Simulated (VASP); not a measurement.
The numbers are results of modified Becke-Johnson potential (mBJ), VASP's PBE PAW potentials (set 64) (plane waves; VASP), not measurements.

Input for VASP

KPOINTS_OPT:
```
k-points along high-symmetry lines
15
Line-mode
Reciprocal
  0.000000   0.000000   0.000000 ! GAMMA
  0.500000   0.500000   0.000000 ! S

  0.000000   0.000000   0.000000 ! GAMMA
  0.000000   0.000000   0.500000 ! Z

  0.000000   0.000000   0.000000 ! GAMMA
  0.500000   0.000000   0.000000 ! X

  0.000000   0.000000   0.000000 ! GAMMA
  0.000000   0.500000   0.000000 ! Y

  0.000000   0.000000   0.000000 ! GAMMA
  0.500000   0.000000   0.500000 ! U

  0.000000   0.000000   0.000000 ! GAMMA
  0.000000   0.500000   0.500000 ! T

  0.500000   0.500000   0.000000 ! S
  0.500000   0.500000   0.500000 ! R

  0.000000   0.000000   0.500000 ! Z
  0.500000   0.500000   0.500000 ! R
```

**INCAR**
```
SYSTEM = InP
PREC = Accurate; ENCUT = 400; LREAL = F
LASPH = T
EDIFF = 1E-6; NELM = 200; ALGO = Normal
LMAXMIX = 4; LMIXTAU = T
ISMEAR = 0; SIGMA = 0.05
METAGGA = MBJ
ISIF = 0
LWAVE = F; LCHARG = F; LORBIT = 11
```

### POSCAR
```
InP
11.4587050
  0.5000000014   0.0000000000   0.0000000000
  0.0000000000   0.3565077615   0.0000000000
  0.0000000000   0.0000000000   0.3692320929
In P
2 2
Cartesian
  0.0016795010   0.0000000000   0.0000000000
  0.2516795017   0.1782538808   0.1846160464
  0.1233204993   0.0000000000   0.1846160464
  0.3733205000   0.1782538808   0.0000000000
```

File KPOINTS:
```
Automatic mesh
0
Gamma
4 5 5
0 0 0
```

POTCAR, in this order: In_d P (PBE.64 set). Program: vasp_std. Read from the step before: WAVECAR.

Output

OSZICAR:
```
       N       E                     dE             d eps       ncg     rms          rms(c)
DAV:   1     0.615717169999E+03    0.61572E+03   -0.17891E+00  1566   0.181E+01    0.207E+00
DAV:   2     0.615328335250E+03   -0.38883E+00   -0.29237E+00  1188   0.144E+01    0.492E+00
DAV:   3     0.615385698039E+03    0.57363E-01   -0.10664E-01  1428   0.236E+00    0.493E+00
DAV:   4     0.615347265111E+03   -0.38433E-01   -0.74839E-03  1826   0.412E-01    0.517E+00
DAV:   5     0.615406887434E+03    0.59622E-01   -0.62271E-04  1630   0.161E-01    0.492E+00
DAV:   6     0.616856225654E+03    0.14493E+01   -0.82797E-01  1344   0.543E+00    0.510E+00
DAV:   7     0.616848939075E+03   -0.72866E-02   -0.11622E-01  1224   0.224E+00    0.509E+00
DAV:   8     0.616828212622E+03   -0.20726E-01   -0.43260E-03  1438   0.391E-01    0.471E+00
DAV:   9     0.616873203018E+03    0.44990E-01   -0.30961E-03  1242   0.363E-01    0.390E+00
DAV:  10     0.617194547093E+03    0.32134E+00   -0.11645E-02  1598   0.124E+00    0.218E+00
DAV:  11     0.617199828622E+03    0.52815E-02   -0.51685E-03  1224   0.662E-01    0.224E+00
DAV:  12     0.617218917638E+03    0.19089E-01   -0.58754E-03  1404   0.553E-01    0.155E+00
DAV:  13     0.617203559654E+03   -0.15358E-01   -0.79355E-03  1508   0.435E-01    0.986E-01
DAV:  14     0.617092237650E+03   -0.11132E+00   -0.42066E-03  1260   0.465E-01    0.390E-01
DAV:  15     0.617067133886E+03   -0.25104E-01   -0.46576E-04  1422   0.120E-01    0.271E-01
DAV:  16     0.617100732486E+03    0.33599E-01   -0.11158E-03  1356   0.259E-01    0.223E-01
DAV:  17     0.617099394698E+03   -0.13378E-02   -0.44268E-04  1224   0.155E-01    0.242E-01
DAV:  18     0.617113264442E+03    0.13870E-01   -0.11601E-04  1248   0.671E-02    0.182E-01
DAV:  19     0.617118518555E+03    0.52541E-02   -0.44531E-05  1346   0.724E-02    0.118E-01
DAV:  20     0.617125920699E+03    0.74021E-02   -0.60798E-05  1410   0.350E-02    0.658E-02
DAV:  21     0.617135324587E+03    0.94039E-02   -0.11622E-05  1032   0.349E-02    0.533E-02
DAV:  22     0.617132392954E+03   -0.29316E-02   -0.82228E-06  1392   0.273E-02    0.288E-02
DAV:  23     0.617132792155E+03    0.39920E-03   -0.36641E-06  1086   0.110E-02    0.155E-02
DAV:  24     0.617132485770E+03   -0.30638E-03   -0.85872E-07   720   0.559E-03    0.559E-03
DAV:  25     0.617132766541E+03    0.28077E-03   -0.40922E-07   678   0.550E-03    0.363E-03
DAV:  26     0.617132772991E+03    0.64498E-05   -0.17673E-07   690   0.360E-03    0.337E-03
DAV:  27     0.617132664721E+03   -0.10827E-03   -0.44002E-08   672   0.210E-03    0.260E-03
DAV:  28     0.617132587405E+03   -0.77316E-04   -0.17985E-08   648   0.108E-03    0.205E-03
DAV:  29     0.617132466482E+03   -0.12092E-03   -0.81619E-09   666   0.110E-03    0.132E-03
DAV:  30     0.617132406208E+03   -0.60273E-04   -0.52345E-09   630   0.543E-04    0.760E-04
DAV:  31     0.617132329490E+03   -0.76718E-04   -0.32164E-09   666   0.459E-04    0.418E-04
DAV:  32     0.617132243429E+03   -0.86061E-04   -0.25844E-09   666   0.354E-04    0.135E-04
DAV:  33     0.617132237261E+03   -0.61689E-05   -0.12429E-09   648   0.385E-04    0.106E-04
DAV:  34     0.617132238408E+03    0.11479E-05   -0.60472E-10   666   0.179E-04    0.103E-04
DAV:  35     0.617132242161E+03    0.37524E-05   -0.44794E-10   654   0.188E-04    0.184E-04
DAV:  36     0.617132242188E+03    0.27490E-07   -0.28851E-10   660   0.126E-04
   1 F= 0.61713224E+03 E0= 0.61713224E+03  d E =-.801201E-16
       N       E                     dE             ncg
       N       E                     dE             ncg
       N       E                     dE             ncg
       N       E                     dE             ncg
       N       E                     dE             ncg
```

**OUTCAR**
```
------------------------ aborting loop because EDIFF is reached ----------------------------------------
  volume of cell :       99.03
      direct lattice vectors                 reciprocal lattice vectors
     5.729352516  0.000000000  0.000000000     0.174539793  0.000000000  0.000000000
     0.000000000  4.085117269  0.000000000     0.000000000  0.244791014  0.000000000
     0.000000000  0.000000000  4.230921629     0.000000000  0.000000000  0.236355123
  FREE ENERGIE OF THE ION-ELECTRON SYSTEM (eV)
  ---------------------------------------------------
  free  energy   TOTEN  =       617.1322421883 eV

  energy  without entropy=      617.1322421883  energy(sigma->0) =      617.13224219

     CMBJ =    1.0000

     CMBJA=   -0.0120

     CMBJB=    1.0230

     CMBJE=    0.5000

    CMBJ =    1.2231

 total charge

# of ion       s       p       d       tot
------------------------------------------
    1        0.755   0.796   9.925  11.476
    2        0.755   0.796   9.925  11.476
    3        0.998   1.563   0.000   2.561
    4        0.998   1.563   0.000   2.561
--------------------------------------------------
tot          3.507   4.718  19.850  28.075
```
(Selected blocks of OUTCAR.)

### OUTCAR
```
 val. band max:        5.3535360469   @ k =   0.0000   0.0000   0.0000

 cond. band min:       6.9997730211   @ k =   0.0000   0.0000   0.0000


 Fermi energy:         5.6234870377

 k-point     1 :       0.0000    0.0000    0.0000
  band No.  band energies     occupation
      1      -9.4109      2.00000
      2      -9.2418      2.00000
      3      -9.2338      2.00000
      4      -9.2267      2.00000
      5      -9.1426      2.00000
      6      -9.1244      2.00000
      7      -9.0964      2.00000
      8      -9.0461      2.00000
      9      -9.0358      2.00000
     10      -8.9991      2.00000
     11      -6.1357      2.00000
     12      -3.7334      2.00000
     13      -0.0606      2.00000
     14       2.7828      2.00000
     15       3.1470      2.00000
     16       5.1170      2.00000
     17       5.3480      2.00000
     18       5.3535      2.00000
     19       6.9998      0.00000
     20       7.5151      0.00000
     21       8.2362      0.00000
     22       9.8481      0.00000

 k-point     2 :       0.2500    0.0000    0.0000
  band No.  band energies     occupation
      1      -9.3876      2.00000
      2      -9.2585      2.00000
      3      -9.2278      2.00000
      4      -9.2185      2.00000
      5      -9.1578      2.00000
      6      -9.1412      2.00000
      7      -9.0883      2.00000
      8      -9.0523      2.00000
      9      -9.0305      2.00000
     10      -9.0045      2.00000
     11      -5.8924      2.00000
     12      -4.2925      2.00000
     13       0.7301      2.00000
     14       3.0307      2.00000
     15       3.3869      2.00000
     16       4.0805      2.00000
     17       4.6148      2.00000
     18       4.8935      2.00000
     19       7.6964      0.00000
     20       8.2034      0.00000
     21       8.6226      0.00000
     22       9.4134      0.00000

 k-point     3 :       0.5000    0.0000    0.0000
  band No.  band energies     occupation
      1      -9.3272      2.00000
...
```

mBJ is a potential without an energy functional, so only the levels count. Unless said otherwise, spin-orbit coupling is left out, though it shifts the bands of the heavy elements here.

The compound is InP in the zinc blende structure. This cell stands for a strained (110) film, without surfaces or vacuum. Its three axes are strained by different amounts, which makes it orthorhombic. It holds two primitive cells, so its zone is folded: band edges that both lie at Γ here need not lie at the same point of the primitive cell's zone.
